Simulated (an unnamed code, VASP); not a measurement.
# Cross-check of ZnO between VASP and the unnamed code

One calculation is typed for both programs; each brings its own data sets. How far apart do they land? The cell is taken from a series of runs on this material, whose earlier steps may have relaxed, scaled, displaced or heated it; both programs get it as it stands.

Calculated with the unnamed code; plane waves, with VASP 6.6.1 beside it; LDA.

### Step 1. Set-up

The structure is hexagonal, space group P6_3mc (No. 186). The conventional cell has a = 3.187 Å, b = 3.187 Å, c = 5.153 Å, α = 90.00°, β = 90.00°, γ = 120.00°. Nearest to O lie 4 Zn at 1.94 to 1.95 Å. Nearest to Zn lie 4 O at 1.94 to 1.95 Å. Farther neighbours and most contacts between anions are not listed.

Coordinates:

```cif
data_structure
_symmetry_space_group_name_H-M 'P6_3mc'
_symmetry_Int_Tables_number 186
_cell_length_a 3.1873
_cell_length_b 3.1873
_cell_length_c 5.1528
_cell_angle_alpha 90.000
_cell_angle_beta 90.000
_cell_angle_gamma 120.000
_cell_volume 45.33
loop_
_atom_site_label
_atom_site_type_symbol
_atom_site_symmetry_multiplicity
_atom_site_Wyckoff_symbol
_atom_site_fract_x
_atom_site_fract_y
_atom_site_fract_z
_atom_site_occupancy
O1 O 2 b 0.66667 0.33333 0.62179 1
Zn1 Zn 2 b 0.66667 0.33333 0.00021 1
```

### Step 2. The unnamed code: zone-centre phonons, LDA

The unnamed code runs on its PAW soft_1 files.

Second derivatives magnify differences that forces hide, and they need a tight electronic threshold.

File input.yaml:

```yaml
crystal:
  lattice:
    - [3.1873828723, 0.0, 0.0]
    - [0.0, 5.5204623397, 0.0]
    - [0.0, 0.0, 5.1528403523]
  atoms:
    - { symbol: O, position: [0.0, 0.3333258661, 0.3782147963] }
    - { symbol: O, position: [0.5, 0.8333258661, 0.3782147963] }
    - { symbol: O, position: [0.5, 0.1666741339, 0.8782147963] }
    - { symbol: O, position: [1.0, 0.6666741339, 0.8782147963] }
    - { symbol: Zn, position: [0.0, 0.3333335133, -0.0002147963] }
    - { symbol: Zn, position: [0.5, 0.8333335133, -0.0002147963] }
    - { symbol: Zn, position: [0.5, 0.1666664867, 0.4997852037] }
    - { symbol: Zn, position: [1.0, 0.6666664867, 0.4997852037] }
kpoints:
  mp_grid: { grid: [8, 5, 5] }
hamiltonian:
  xc: lda
  pseudopotentials: { kind: paw, paw: { folder: soft_1 }, xc_functional: pbe }
scf:
  occupations: { method: fixed }
output:
  eigenvalues: true
phonons:
  method: dfpt
  dielectric: true
  rigid_motions: translations
```

The run is started by

```
$ dft run input.yaml --threads 8 --pin off --max-ram 16384MiB --backend cpu --events-out ev --progress --plain --runs-dir out
```

Numbers of over 12 decimals in the logs are rounded to 6 here.

The log of the run:

```text
Engine: dft, x86_64-unknown-linux-gnu
Pseudopotentials: kind: paw
Pseudopotential: O, paw, valence charge 6, recommended cutoff 420 eV (normal), soft_1/O.paw
Pseudopotential: Zn, paw, valence charge 12, recommended cutoff 420 eV (normal), soft_1/Zn.paw
Functional definition: SPW92
  exchange = slater_x
  correlation = pw_c
Crystal: 8 atoms, lattice volume = 90.668 Å³
Basis set: ecut = 420 eV, 1765 PW (Γ), exchange–correlation on 48×80×72 points (8 copies of the dense FFT grid, shifted against one another)
Bands: 44, of which v1, the nominal top of the filled ones, is band 36 counted from 1 (35 counted from 0)
Symmetry: 8 space group operations
k-points: 101 of 200 (irreducible under 1 space group operation, time reversal used)
Non-local potential: O, projectors of the file, l = 0: 2, l = 1: 2, l = 2: 1
Non-local potential: Zn, projectors of the file, l = 0: 2, l = 1: 2, l = 2: 3, l = 3: 1
PAW form: soft (Blöchl's): semilocal exchange-correlation on the pseudo side does not see the compensation charge
PAW frozen core: O, regenerated for the run's functional, and the local potential with it (the file was generated under x = pbe(κ = 0.804, μ = 0.219515), c = pbe(β = 0.066725))
PAW frozen core: Zn, regenerated for the run's functional, and the local potential with it (the file was generated under x = pbe(κ = 0.804, μ = 0.219515), c = pbe(β = 0.066725))
PAW one-centre angular grid: O, 110 points (default); XC on 64 Gauss nodes
PAW one-centre angular grid: Zn, 590 points (default); XC on 64 Gauss nodes
Initial density: superposition of atomic densities (chi_scale 0.1, normalization cell, long waves kept (reshape's long-wave potential 0.00 eV rms))
Initial wavefunctions: pseudopotential atomic-orbital guess
Functional: x = slater, c = lda
SCF iter   1: F=—  HF=-15209.800694 eV  |F-HF|=—  |Δ(HF+E_count)|=         —  Δρ=1.10e-1  dr2=5.92e0  ethr=3.10e-3  ⟨swp⟩=4.8  Hψ=18176  notcnv=0  defer=569
preconditioner: auto → Resta (q_TF=auto, 2.625 Å⁻¹)  ε∞=6.5  [insulator: Δε(μ)=1.302 eV  Ē_g=14.118 eV  n_scr=34 (ndim 8)  ℏωp=33.1 eV  f_vac=0.000  ε∞_Penn≈6.5]
SCF iter   2: F=—  HF=-15208.161864 eV  |F-HF|=—  |Δ(HF+E_count)|=    1.64e0  Δρ=2.23e-2  dr2=4.10e-1  ethr=3.10e-3  ⟨swp⟩=2.9  Hψ=9152  notcnv=0  defer=443
SCF iter   3: F=—  HF=-15207.936733 eV  |F-HF|=—  |Δ(HF+E_count)|=   2.25e-1  Δρ=1.81e-2  dr2=2.49e-1  ethr=5.70e-4  ⟨swp⟩=2.0  Hψ=8696  notcnv=0  defer=596
SCF iter   4: F=—  HF=-15207.899627 eV  |F-HF|=—  |Δ(HF+E_count)|=   3.71e-2  Δρ=7.77e-3  dr2=2.42e-2  ethr=3.45e-4  ⟨swp⟩=2.1  Hψ=7583  notcnv=0  defer=605
SCF iter   5: F=—  HF=-15207.912593 eV  |F-HF|=—  |Δ(HF+E_count)|=   1.30e-2  Δρ=3.21e-3  dr2=7.95e-3  ethr=3.36e-5  ⟨swp⟩=2.0  Hψ=8690  notcnv=0  defer=605
SCF iter   6: F=—  HF=-15207.910273 eV  |F-HF|=—  |Δ(HF+E_count)|=   2.32e-3  Δρ=1.19e-3  dr2=6.77e-4  ethr=1.10e-5  ⟨swp⟩=2.0  Hψ=7581  notcnv=0  defer=605
SCF iter   7: F=—  HF=-15207.910486 eV  |F-HF|=—  |Δ(HF+E_count)|=   2.12e-4  Δρ=2.81e-4  dr2=4.01e-5  ethr=9.41e-7  ⟨swp⟩=2.0  Hψ=7406  notcnv=0  defer=605
SCF iter   8: F=—  HF=-15207.910491 eV  |F-HF|=—  |Δ(HF+E_count)|=   5.00e-6  Δρ=3.52e-5  dr2=1.23e-6  ethr=5.58e-8  ⟨swp⟩=2.0  Hψ=7020  notcnv=0  defer=309
SCF iter   9: F=—  HF=-15207.910495 eV  |F-HF|=—  |Δ(HF+E_count)|=   4.15e-6  Δρ=9.32e-6  dr2=5.60e-8  ethr=1.71e-9  ⟨swp⟩=2.5  Hψ=7543  notcnv=0  defer=307
SCF iter  10: F=—  HF=-15207.910495 eV  |F-HF|=—  |Δ(HF+E_count)|=   2.54e-9  Δρ=1.12e-6  dr2=1.10e-9  ethr=7.77e-11  ⟨swp⟩=2.0  Hψ=6980  notcnv=0  defer=307
SCF iter  11: F=-15207.910495 eV  HF=-15207.910495 eV  |F-HF|=1.46e-11  |Δ(HF+E_count)|=    0.00e0  Δρ=2.54e-7  dr2=4.37e-11  ethr=1.00e-12  ⟨swp⟩=13.0  Hψ=29190  notcnv=0
SCF 1 converged in 11 iterations: F = -15207.910495 eV  dr2 = 4.37e-11
  greatest PAW one-centre occupation: 0.988 electrons in one spin orbital (limit 2), on the Zn atom at site 5 (counted from 0), in its partial waves of l = 2
NSCF: frozen V_eff on 6 k-points
DFPT response loops at Γ: preconditioner auto → Resta (q_TF=auto, 2.625 Å⁻¹)  ε∞=8.7 (no band partly filled); β = 1.00, the filter's whole step (`scf.mixing.beta` (0.50) is not read by the response loops at its default; to damp them type it under 1.00, their step now; it binds the ground state too); Broyden in place of MSR1
── the response to a field inside a basis, on 12×8×8 k-points: an SCF that follows is theirs, and a resumed run solves both again ──
Bands: 37, of which v1, the nominal top of the filled ones, is band 36 counted from 1 (35 counted from 0)
k-points: 96
Initial density: handed on by an earlier stage of this run
Initial wavefunctions: pseudopotential atomic-orbital guess (no wavefunctions were taken with the density)
Eigensolver: Dense (96 Hₖ)
SCF iter   1: F=—  HF=-15207.853700 eV  |F-HF|=—  |Δ(HF+E_count)|=         —  Δρ=4.69e-4  dr2=4.97e-5  ethr=1.00e-1
[...]
WARN: field response: ε∞ stands inside a basis, on 12×8×8 points; the force constants stand on the 8×5×5 k-mesh, whose period is 9.42 times the interband length at k = (0.0000, 0.0000, 0.0000), direct gap 0.794 eV, under 14: take them and everything formed from them as unconverged, and compare with a denser kpoints.mp_grid
SCF converged after 11 iterations
Free energy (F): -15207.910495 eV
Harris-Foulkes:  -15207.910495 eV  (|F-HF|=1.46e-11)
Internal energy: -15207.910495 eV  (E = F + TS)
E sigma→0 (E₀):  -15207.910495 eV
Fermi energy:    7.487248 eV
--- Per-component energies (eV) ---
  E_band       = 135.886383
  E_kinetic    = 1263.371759
  E_local      = -8740.693487  (includes V_loc(G=0)·N_el)
  E_nonlocal   = 3526.450103
  E_hartree    = 3267.572289
  E_xc         = -591.282979
  E_vxc        = -566.964385  (∫ρ·V_xc dr)
  E_paw        = -7917.219898  (= ΣΔE_a)
  E_vpaw       = -1881.424956  (= ΣTr[D̂ρ^β])
  E_aug_tail   = 0.002301  (compensation charges beyond the density's cutoff)
  E_ewald      = -6022.726843
  E_core_change = 6.616260  (= ΣΔE_core)
  E_smearing   = -0.000000  (= −TS)
  E_closure    = -0.000000  (closes the sum)
  Σ components = -15207.910495   (vs F -15207.910495, Δ=0.00e0)
--- Band table (eV; the first three rows and the last of 101) ---
  k-point 0: bands = [... 32 lower, 6.6276, 7.3799, 7.4872, 7.4872, 8.2809, 12.7714, 13.3629, 14.2726, ... 4 higher]
  k-point 1: bands = [... 32 lower, 6.7101, 6.7102, 7.4063, 7.4064, 9.1212, 12.4234, 13.0567, 14.0431, ... 4 higher]
  k-point 2: bands = [... 32 lower, 6.9273, 6.9275, 7.1935, 7.1936, 10.3562, 11.5343, 12.9479, 13.4423, ... 4 higher]
  k-point 100: bands = [... 32 lower, 6.1894, 6.1894, 6.4130, 6.4130, 13.0907, 13.0907, 14.1411, 14.1411, ... 4 higher]
--- Phonons (Γ-DFPT): 6 representative perturbations + reference, on 101 of 200 k-points (Σ response iterations 24) ---
  k mesh reduced under 1 symmetry operation, with k and −k counted as one. Each operation leaves every solved perturbation unchanged. A smaller set is not considered because the run solves the response to a homogeneous field
  ASR residual: 1.804e-4 → 0.000e0 eV/Å²; symmetrization residual: 3.804e-6 eV/Å²
  ASR residual per site (eV/Å²): 1.80e-4 1.80e-4 1.80e-4 1.80e-4 1.17e-4 1.17e-4 1.17e-4 1.17e-4
  Γ frequencies (cm⁻¹): 0.00 0.00 0.00 85.07 90.00 90.01 123.00 130.76 166.50 235.65 259.27 260.93 389.92 408.45 408.46 441.19 441.21 446.17 450.83 488.77 504.91 543.14 552.89 552.97
  ε∞ (high-frequency dielectric tensor):
        5.064720    -0.000000     0.000000
       -0.000000     5.068443    -0.000000
        0.000000    -0.000000     5.120882
  ε⁰ (static dielectric tensor: ions relaxed, cell fixed):
        9.433189    -0.000000     0.000000
       -0.000000     9.438036     0.000000
        0.000000     0.000000    10.183678
  ε⁰ − ε∞ (ionic part):
        4.368470    -0.000000     0.000000
       -0.000000     4.369593     0.000000
        0.000000     0.000000     5.062795
  softest optical mode at Γ: 85.07 cm⁻¹; the repairs (sum rule, projections) moved no ω² at Γ by more than (2.18 cm⁻¹)²
  Born effective charges Z* (e; rows j = field, columns β = displacement):
    site 0:
        -2.07735    0.00000   -0.00000
         0.00000   -2.07759    0.00003
        -0.00000    0.00017   -2.13487
    site 1:
        -2.07735    0.00000   -0.00000
         0.00000   -2.07759    0.00003
        -0.00000    0.00017   -2.13487
    site 2:
        -2.07735    0.00000   -0.00000
         0.00000   -2.07759   -0.00003
        -0.00000   -0.00017   -2.13487
    site 3:
        -2.07735    0.00000   -0.00000
         0.00000   -2.07759   -0.00003
        -0.00000   -0.00017   -2.13487
    site 4:
         2.07735   -0.00000    0.00000
        -0.00000    2.07759    0.00005
         0.00000    0.00005    2.13487
    site 5:
[...]
site 6:
[...]
site 7:
[...]
Z* charge neutrality: 8.283e-3 e pre-enforcement
  solved inside a basis spanned on kpoints, on 12×8×8 k-points transformed towards the longest dipole: ε∞ is read to err by 1.9e-2, Z* by 1.4e-2 e (field_mesh: kpoints solves on kpoints); Z* is corrected for what the basis lacks
  optical modes at Γ without the LO–TO term, one row a degenerate level:
      ω (cm⁻¹)  modes    IR ((D/Å)²/amu)
[...]
optical modes at Γ + LO–TO along q̂ = [1.0000, 0.0000, 0.0000]:
      ω (cm⁻¹)  modes    IR ((D/Å)²/amu)
[...]
optical modes at Γ + LO–TO along q̂ = [0.0000, 1.0000, 0.0000]:
      ω (cm⁻¹)  modes    IR ((D/Å)²/amu)
[...]
optical modes at Γ + LO–TO along q̂ = [0.0000, 0.0000, 1.0000]:
      ω (cm⁻¹)  modes    IR ((D/Å)²/amu)
[...]
446.17      1             0.0000
        450.83      1             0.0000
        488.77      1             0.0000
        504.91      1             0.0000
        543.14      1             0.0000
        549.86      1            32.7219
        552.89      1             0.0000
        552.97      1             0.0000
```

The job ended after 2.3 min (8 threads of Intel Xeon Platinum 8259CL at 2.50GHz (Skylake/Cascade Lake), shared host; peak memory 2.1 GiB).

(Part 1 of 3 ends here.)

[Lines on the potential files, build, host, timing and source positions are cut from VASP's logs without a mark.]

[Logs are printed without paths, hosts, clocks, repeated set-up lines and the standing remarks that a program may print on its own settings, such as how far it seeks lower states.]

[Hosts, paths, dates, database ids (printed as entryN), source tags and the programs' standing remarks are cut or masked in the printed files.]

[VASP runs that did not converge can be left out without a line of their own.]
